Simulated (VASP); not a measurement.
# Li2Si (CdCl2 type) (R-3m) in VASP: electric field gradients with r2SCAN

Aim: the electric field gradients of Li2Si (CdCl2 type) with r2SCAN.

Everything below comes from runs of VASP 6.6.1. Logs are shortened: lines on timing, memory, paths and dates and some standing lists are left out, and cuts for length are marked.

### Step 1. The cell of the first run

It takes space group R-3m (No. 166, trigonal). Conventional cell: a = 2.825 Å, b = 2.825 Å, c = 20.474 Å, α = 90.00°, β = 90.00°, γ = 120.00°. Si (site symmetry -3m) has 6 Li at 2.63 Å and 6 Si at 2.83 Å within 3.5 Å. Li (site symmetry 3m) has 3 Si at 2.63 Å and 9 Li at 2.83 to 3.15 Å within 3.5 Å.

### Step 2. Electric field gradients, r2SCAN

POSCAR

```
Li2Si
1.0
    1.4125275540     -0.8155231636      6.8248038798
    0.0000000000      1.6310463271      6.8248038798
   -1.4125275540     -0.8155231636      6.8248038798
Si Li
1 2
Direct
    0.0000000000      0.0000000000      0.0000000000
    0.2324159334      0.2324159334      0.2324159334
    0.7675840666      0.7675840666      0.7675840666
```

INCAR.step1

```
ALGO     = Normal         # electronic algorithm
EDIFF    = 1E-4           # SCF threshold, eV
ENCUT    = 520            # plane-wave cutoff, eV
GGA      = PE             # functional
ISMEAR   = -1             # smearing method
LASPH    = True           # aspherical terms in the spheres
LCHARG   = False          # write CHGCAR
LREAL    = False          # projectors in reciprocal space
LWAVE    = True           # write WAVECAR
NBANDS   = 12             # bands
NELM     = 60             # most SCF steps
PREC     = Accurate       # precision mode
SIGMA    = 0.05           # smearing width, eV
```

INCAR.step2

```
ALGO     = Normal         # electronic algorithm
EDIFF    = 1E-8           # SCF threshold, eV
ENCUT    = 520            # plane-wave cutoff, eV
ISIF     = 2              # what is computed and relaxed
ISMEAR   = -1             # smearing method
ISTART   = 1            
LASPH    = True           # aspherical terms in the spheres
LCHARG   = False          # write CHGCAR
LEFG     = True         
LMIXTAU  = True         
LREAL    = False          # projectors in reciprocal space
LWAVE    = False          # write WAVECAR
METAGGA  = R2SCAN         # meta-GGA
NBANDS   = 12             # bands
NELM     = 60             # most SCF steps
PREC     = Accurate       # precision mode
SIGMA    = 0.05           # smearing width, eV
```

KPOINTS

```
k-points
0
Gamma
  13 13 13
```

Potentials or basis: VASP PAW PBE potentials, release 64 (Si, Li_sv).

The run is started by

```sh
$ cat potpaw_PBE.64/Si/POTCAR potpaw_PBE.64/Li_sv/POTCAR > POTCAR
$ cp INCAR.step1 INCAR
$ mpirun -np 1 vasp_std > vasp.out
$ cp INCAR.step2 INCAR
$ mpirun -np 1 vasp_std > vasp.out
```

OUTCAR:

```text
EDIFF = 1E-8
   ENCUT = 520
   ISIF = 2
   ISMEAR = -1
   ISTART = 1
   LASPH = True
   LREAL = False
   METAGGA = R2SCAN
   NELM = 60
   PREC = Accurate

 ion  position               nearest neighbor table
   1  0.000  0.000  0.000-   3 2.63   3 2.63   2 2.63   2 2.63   2 2.63   3 2.63
   2  0.232  0.232  0.232-   1 2.63   1 2.63   1 2.63
   3  0.768  0.768  0.768-   1 2.63   1 2.63   1 2.63

  LATTYP: Found a trigonal (rhomboedric) cell.
 ALAT       =     7.0169979421
 COS(alpha) =     0.9189559466

  Lattice vectors:

 A1 = (   1.4125275540,  -0.8155231636,   6.8248038798)
 A2 = (   0.0000000000,   1.6310463271,   6.8248038798)
 A3 = (  -1.4125275540,  -0.8155231636,   6.8248038798)

Analysis of symmetry for initial positions (statically):
=====================================================================
 Subroutine PRICEL returns:
 Original cell was already a primitive cell.

 Routine SETGRP: Setting up the symmetry group for a
 trigonal (rhombohedral) supercell.

 Subroutine GETGRP returns: Found 12 space group operations
 (whereof 12 operations were pure point group operations)
 out of a pool of 12 trial point group operations.

The static configuration has the point symmetry D_3d.

Analysis of symmetry for dynamics (positions and initial velocities):
=====================================================================
 Subroutine PRICEL returns:
 Original cell was already a primitive cell.

 Routine SETGRP: Setting up the symmetry group for a
 trigonal (rhombohedral) supercell.

 Subroutine GETGRP returns: Found 12 space group operations
 (whereof 12 operations were pure point group operations)
 out of a pool of 12 trial point group operations.

The dynamic configuration has the point symmetry D_3d.

 Subroutine INISYM returns: Found 12 space group operations
 (whereof 12 operations are pure point group operations),
 and found     1 'primitive' translations

----------------------------------------------------------------------------------------

                                     Primitive cell

  volume of cell :      47.1710

  direct lattice vectors                    reciprocal lattice vectors
[... 142 lines left out ...]
 Fermi energy:         3.6089404563

 k-point     1 :       0.0000    0.0000    0.0000
  band No.  band energies     occupation
      1     -43.9111      2.00000
      2     -43.9037      2.00000
      3      -7.8316      2.00000
      4      -0.6802      2.00000
      5       0.9607      2.00000
      6       8.8649      0.00000
      7       9.3065      0.00000
      8      13.6816      0.00000
      9      13.6816      0.00000
     10      16.3521      0.00000
     11      16.3521      0.00000
     12      19.4859      0.00000
[... 331 lines left out ...]
 k-point    24 :       0.4615    0.1538   -0.0000
  band No.  band energies     occupation
      1     -43.8799      2.00000
      2     -43.8771      2.00000
      3      -3.7126      2.00000
      4       1.8780      2.00000
      5       2.3697      2.00000
      6       4.7975      0.00000
      7       5.8550      0.00000
      8       8.6712      0.00000
      9       9.5629      0.00000
     10      10.4868      0.00000
     11      13.3745      0.00000
     12      14.7026      0.00000

 [... further k-points ...]

------------------------ aborting loop because EDIFF is reached ----------------------------------------

  FORCE on cell =-STRESS in cart. coord.  units (eV):
  Direction    XX          YY          ZZ          XY          YZ          ZX
  --------------------------------------------------------------------------------------
  -------------------------------------------------------------------------------------
  Total       -0.0705816     -0.0705816     -0.1646910      0.0000000      0.0000000      0.0000000
  in kB       -2.3973262     -2.3973262     -5.5937864      0.0000000      0.0000000      0.0000000
  external PRESSURE =      -3.4628129 kB  Pullay stress =       0.0000000 kB

 VOLUME and BASIS-vectors are now :
 -----------------------------------------------------------------------------
  energy-cutoff  :      520.00
  volume of cell :       47.17
      direct lattice vectors                 reciprocal lattice vectors
     1.412527554 -0.815523164  6.824803880     0.353975396 -0.204367790  0.048841452
     0.000000000  1.631046327  6.824803880     0.000000000  0.408735580  0.048841452
    -1.412527554 -0.815523164  6.824803880    -0.353975396 -0.204367790  0.048841452

 POSITION                                       TOTAL-FORCE (eV/Angst)
 -----------------------------------------------------------------------------------
      0.00000      0.00000      0.00000        -0.000000     -0.000000      0.000000
      0.00000     -0.00000      4.75858         0.000000     -0.000000      0.022540
      0.00000     -0.00000     15.71583         0.000000      0.000000     -0.022540
 -----------------------------------------------------------------------------------
    total drift:                                0.000000     -0.000000     -0.000000

  FREE ENERGIE OF THE ION-ELECTRON SYSTEM (eV)
  ---------------------------------------------------
  free  energy   TOTEN  =       -13.5310323790 eV

  energy  without entropy=      -13.5264746380  energy(sigma->0) =      -13.52875351

 Electric field gradients (V/A^2)
---------------------------------------------------------------------
 ion       V_xx      V_yy      V_zz      V_xy      V_xz      V_yz
---------------------------------------------------------------------
   1      35.760    35.760   -71.519    -0.000    -0.000     0.000
   2       0.067     0.067    -0.135     0.000    -0.000     0.000
   3       0.067     0.067    -0.135    -0.000    -0.000     0.000
---------------------------------------------------------------------

 Electric field gradients after diagonalization (V/A^2)
 (convention: |V_zz| > |V_xx| > |V_yy|)
----------------------------------------------------------------------
 ion       V_xx      V_yy      V_zz     asymmetry (V_yy - V_xx)/ V_zz
----------------------------------------------------------------------
   1      35.760    35.760   -71.519       0.000
   2       0.067     0.067    -0.135       0.000
   3       0.067     0.067    -0.135       0.000
----------------------------------------------------------------------

           NMR quadrupolar parameters

 Cq : quadrupolar parameter    Cq=e*Q*V_zz/h
 eta: asymmetry parameters     (V_yy - V_xx)/ V_zz
 Q  : nuclear electric quadrupole moment in mb (millibarn)
----------------------------------------------------------------------
 ion       Cq(MHz)       eta       Q (mb)
----------------------------------------------------------------------
   1      -0.173       0.000       1.000
   2      -0.000       0.000       1.000
   3      -0.000       0.000       1.000
----------------------------------------------------------------------
```

Run time: 59 min. Hardware: 1 thread of Intel Xeon Platinum 8488C (Sapphire Rapids), shared host; peak memory 0.47 GiB.

What came out:

* Free energy: -13.5310 eV
* Largest force: 0.023 eV/Å
* Band gap on the k mesh: zero (bands 5 and 6 overlap by 0.76 eV)
* Largest electric field gradient by atom: Si -71.5; Li -0.1 V/Å²

Forces on the atoms (eV/Å):
```
Si   0.000  0.000  0.000
Li   0.000  0.000  0.023
Li   0.000  0.000 -0.023
```

Electric field gradients, principal values (V/Å²):
| atom | least | middle | greatest (by size) |
| --- | --- | --- | --- |
| 1 Si | 35.760 | 35.760 | -71.519 |
| 2 Li | 0.067 | 0.067 | -0.135 |
| 3 Li | 0.067 | 0.067 | -0.135 |

Caveat: the cutoff is under 1.25 times the usual one of these potentials, so pressure, stress and relaxed cells hold a basis-set (Pulay) error; without QUAD_EFG the Cq values of the log hold for a quadrupole moment of 1 mb, not for the nuclei; the PAW data sets were made with another functional, which shifts forces and pressure a little.
